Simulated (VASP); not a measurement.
NbN (rock salt) is relaxed at rising pressure, each step from the one before. Symmetry mostly holds the structure type, and other phases were not tried. The mesh follows the cell, and a change of mesh leaves a small step in the series.

Input:

NbN is modelled in the cubic space group Fm-3m (No. 225), the rock salt structure, Pearson symbol cF8. Lattice parameters: a = b = c = 4.3773 Å, α = β = γ = 90.00°. Nb on 4a is coordinated by 6 N at 2.189 Å (octahedral). N on 4b has 6 Nb at 2.189 Å (octahedral). (Neighbours: up to the widest gap in distance over summed covalent radii, below 1.35, at either atom; cation-cation and far metal-metal contacts left out.)
(The calculation used a cell of 2 atoms; values per cell refer to that cell.)

Calculation: PBEsol GGA, VASP's PBE PAW potentials (set 64) (plane waves; VASP). Run with 620 eV cut-off, 14×14×14 Γ-centred mesh, first-order Methfessel-Paxton smearing of 0.10 eV, potentials Nb_sv N.

```tsv
P (GPa)	V (Å³/atom)	H − H(0) (eV/atom)	space group	gap on the mesh (eV)	k-mesh
0	10.48	0.000	Fm-3m	0.00	14×14×14
5	10.34	0.325	Fm-3m	0.00	14×14×14
10	[?]	[?]	Fm-3m	0.00	14×14×14
20	[?]	[?]	Fm-3m	0.00	15×15×15
30	9.72	1.884	Fm-3m	0.00	15×15×15
45	9.42	2.781	Fm-3m	0.00	15×15×15
```

### Question
What belongs in the gaps?

### Answer

- 10, V (Å³/atom): 10.20
- 10, H − H(0) (eV/atom): 0.646
- 20, V (Å³/atom): 9.94
- 20, H − H(0) (eV/atom): 1.271

Pressures at which the relaxation failed are left out.

The compound is NbN in the rock salt structure, the cubic δ form, which competes with hexagonal ones. VASP warned that the highest band is occupied, so more bands are needed.
